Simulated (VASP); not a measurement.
Output of a VASP run:

### OSZICAR
```
       N       E                     dE             d eps       ncg     rms          rms(c)
DAV:   1     0.206058283986E+03    0.20606E+03   -0.12536E+04  1725   0.172E+03
DAV:   2     0.108051264617E+02   -0.19525E+03   -0.19195E+03  1874   0.400E+02
DAV:   3    -0.129139596317E+02   -0.23719E+02   -0.23294E+02  2163   0.128E+02
DAV:   4    -0.137191503925E+02   -0.80519E+00   -0.80453E+00  2189   0.252E+01
DAV:   5    -0.137417486484E+02   -0.22598E-01   -0.22596E-01  2674   0.416E+00    0.814E+00
DAV:   6    -0.132461031351E+02    0.49565E+00   -0.12343E+00  2573   0.124E+01    0.598E+00
DAV:   7    -0.132235067162E+02    0.22596E-01   -0.30071E-01  2248   0.381E+00    0.188E+00
DAV:   8    -0.132226026103E+02    0.90411E-03   -0.29492E-02  2279   0.184E+00    0.625E-01
DAV:   9    -0.132230695214E+02   -0.46691E-03   -0.25440E-03  2185   0.437E-01    0.143E-01
DAV:  10    -0.132230700956E+02   -0.57423E-06   -0.33687E-04  2563   0.158E-01    0.800E-02
DAV:  11    -0.132231293418E+02   -0.59246E-04   -0.92083E-05  1999   0.639E-02    0.224E-02
DAV:  12    -0.132231289335E+02    0.40826E-06   -0.37545E-06  2481   0.150E-02    0.167E-02
DAV:  13    -0.132231311682E+02   -0.22346E-05   -0.48226E-06  1896   0.166E-02    0.462E-03
DAV:  14    -0.132231311457E+02    0.22471E-07   -0.27403E-07  2448   0.351E-03
   1 F= -.13223131E+02 E0= -.13223131E+02  d E =0.000000E+00
```

**OUTCAR**
```
------------------------ aborting loop because EDIFF is reached ----------------------------------------
  FORCE on cell =-STRESS in cart. coord.  units (eV):
  Direction    XX          YY          ZZ          XY          YZ          ZX
  --------------------------------------------------------------------------------------
  Total        0.0170590      0.0170590      0.0019652     -0.0000000      0.0000000     -0.0000000
  in kB        0.3315114      0.3315115      0.0381906     -0.0000000      0.0000000     -0.0000000
  external PRESSURE =       0.2337378 kB  Pullay stress =       0.0000000 kB
  volume of cell :       82.45
      direct lattice vectors                 reciprocal lattice vectors
     1.849637468 -3.203666356  0.000000000     0.270323244 -0.156071184  0.000000000
     1.849637468  3.203666356  0.000000000     0.270323244  0.156071184  0.000000000
     0.000000000  0.000000000  6.956695151     0.000000000  0.000000000  0.143746417
  FREE ENERGIE OF THE ION-ELECTRON SYSTEM (eV)
  ---------------------------------------------------
  free  energy   TOTEN  =       -13.2231311457 eV

  energy  without entropy=      -13.2231311457  energy(sigma->0) =      -13.22313115

 total charge

# of ion       s       p       d       tot
------------------------------------------
    1        1.020   1.009  10.130  12.159
    2        1.364   2.328   0.000   3.692
    3        1.364   2.328   0.000   3.692
--------------------------------------------------
tot          3.748   5.665  10.130  19.543
```
(Selected blocks of OUTCAR.)

### POSCAR
```
SnS2
1
    1.8496374679    -3.2036663564     0.0000000000
    1.8496374679     3.2036663564     0.0000000000
    0.0000000000     0.0000000000     6.9566951509
Sn S
1 2
Direct
  0.0000000000   0.0000000000   0.0000000000
  0.3333330000   0.6666670000   0.2124347026
  0.6666670000   0.3333330000   0.7875652974
```

Reconstruct the remaining input files.

This is not unique; one that fits is the input of the run itself, PBE GGA, plane waves, VASP's PBE PAW potentials (set 64).

INCAR:
```
SYSTEM = SnS2
PREC = Accurate
ENCUT = 520
EDIFF = 1E-7
NELM = 100
ALGO = Normal
LREAL = .FALSE.
LASPH = .TRUE.
ISMEAR = -5
GGA = PE
LMAXMIX = 4
LWAVE = .FALSE.
LCHARG = .TRUE.
LORBIT = 11
NEDOS = 601
ISIF = 2
```

### KPOINTS
```
kpoints
0
G
  9 9 5
```

POTCAR, in this order: Sn_d S (PBE.64 set). Program: vasp_std.

Without a dispersion term in the relaxation, distances and binding between the weakly bound layers, chains or molecules are unreliable, and so is what depends on them.

The compound is SnS2 in the 1T layered structure. It was relaxed first, which changed the volume by +21 %.
